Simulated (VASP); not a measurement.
Here is the system:

```yaml
crystal:
  lattice:
    - [0.00000, 2.51008, 2.51008]
    - [2.51008, 0.00000, 2.51008]
    - [2.51008, 2.51008, 0.00000]
  atoms:
    - { symbol: Hf, position: [0.00000, 0.00000, 0.00000] }
    - { symbol: O, position: [0.25000, 0.25000, 0.25000] }
    - { symbol: O, position: [0.75000, 0.75000, 0.75000] }
```

Computed with PBEsol GGA, VASP's PBE PAW potentials (set 64) (plane waves; VASP). Numerical set-up: 520 eV cut-off, 10×10×10 Γ-centred mesh, Gaussian smearing of 0.010 eV, potentials Hf_pv O.

Question: The job: HfO$_{2}$ (space group Fm-3m), 3 atoms, PBEsol, optics run with many empty bands, 520 eV, 10×10×10 Γ-centred mesh. Roughly how much core time does it take on a busy server core?

Answer: About 40 core-seconds (one run on a shared machine, a rough figure). It had 47 irreducible k-points, 45 bands, up to 875 plane waves and 14 electronic steps.

The structure comes from a measured HfO2 entry (Fm-3m) of the Crystallography Open Database, whose conditions weren't checked. It was relaxed first, which changed the volume by -5 %.
